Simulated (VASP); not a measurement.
Computed with LDA (Ceperley-Alder, Perdew-Zunger), VASP's LDA PAW potentials (set 64) (plane waves; VASP).

Input for VASP

### POSCAR
```
Ba
1.0
 -2.0318045608   2.0318045608   2.0318045608
  2.0318045608  -2.0318045608   2.0318045608
  2.0318045608   2.0318045608  -2.0318045608
Ba
1
Cartesian
  0.0000000000   0.0000000000   0.0000000000
```

**KPOINTS**
```
Automatic
0
Gamma
  13 13 13
```

### INCAR
```
ALGO = Normal
EDIFF = 1E-6
EDIFFG = -0.02
ENCUT = 500
IBRION = 2
ISIF = 3
ISMEAR = 1
LASPH = .True.
LCHARG = .False.
LMAXMIX = 4
LREAL = .False.
LWAVE = .False.
NELM = 100
NSW = 40
PREC = Accurate
PSTRESS = 100
SIGMA = 0.1
SYSTEM = Ba
```

POTCAR, in this order: Ba_sv (LDA.64 set). Program: vasp_std.

Output

### OSZICAR
```
       N       E                     dE             d eps       ncg     rms          rms(c)
DAV:   1     0.453779373425E+02    0.45378E+02   -0.49935E+03  1528   0.975E+02
DAV:   2    -0.755232861368E+00   -0.46133E+02   -0.45199E+02  1976   0.157E+02
DAV:   3    -0.187275982153E+01   -0.11175E+01   -0.11020E+01  1916   0.253E+01
DAV:   4    -0.188776501555E+01   -0.15005E-01   -0.14970E-01  2065   0.250E+00
DAV:   5    -0.188801684842E+01   -0.25183E-03   -0.25167E-03  1971   0.204E-01    0.529E+00
DAV:   6    -0.181537150745E+01    0.72645E-01   -0.77153E-02  2155   0.214E+00    0.286E+00
DAV:   7    -0.178827216165E+01    0.27099E-01   -0.75436E-02  2254   0.208E+00    0.274E-01
DAV:   8    -0.178792289856E+01    0.34926E-03   -0.12625E-03  1964   0.283E-01    0.320E-02
DAV:   9    -0.178791598263E+01    0.69159E-05   -0.19248E-05  1793   0.345E-02    0.108E-02
DAV:  10    -0.178791354063E+01    0.24420E-05   -0.22129E-06  1719   0.134E-02    0.464E-04
DAV:  11    -0.178791354660E+01   -0.59697E-08   -0.28418E-08   856   0.134E-03
   1 F= 0.30617577E+00 E0= 0.30617236E+00  d E =0.306176E+00
```

### OUTCAR
```
------------------------ aborting loop because EDIFF is reached ----------------------------------------
  FORCE on cell =-STRESS in cart. coord.  units (eV):
  Direction    XX          YY          ZZ          XY          YZ          ZX
  --------------------------------------------------------------------------------------
  Total        2.0830857      2.0830857      2.0830857      0.0000000      0.0000000      0.0000000
  in kB       99.4745374     99.4745374     99.4745374      0.0000000      0.0000000      0.0000000
  external PRESSURE =      -0.5254626 kB  Pullay stress =     100.0000000 kB
  volume of cell :       33.55
      direct lattice vectors                 reciprocal lattice vectors
    -2.031804561  2.031804561  2.031804561     0.000000000  0.246086661  0.246086661
     2.031804561 -2.031804561  2.031804561     0.246086661  0.000000000  0.246086661
     2.031804561  2.031804561 -2.031804561     0.246086661  0.246086661  0.000000000
 POSITION                                       TOTAL-FORCE (eV/Angst)
 -----------------------------------------------------------------------------------
      0.00000      0.00000      0.00000        -0.000000      0.000000      0.000000
 -----------------------------------------------------------------------------------
    total drift:                               -0.000000      0.000000     -0.000000
  FREE ENERGIE OF THE ION-ELECTRON SYSTEM (eV)
  ---------------------------------------------------
  free  energy   TOTEN  =        -1.7879135466 eV

  energy  without entropy=       -1.7879237790  energy(sigma->0) =       -1.78791696
  enthalpy is  TOTEN    =         0.3061757716 eV   P V=        2.0940893182

 reached required accuracy - stopping structural energy minimisation
```
(Selected blocks of OUTCAR.)

The crystal is Ba in the bcc structure, which symmetry holds here; real barium is hcp at this pressure. It was relaxed first under an external pressure of 10 GPa.
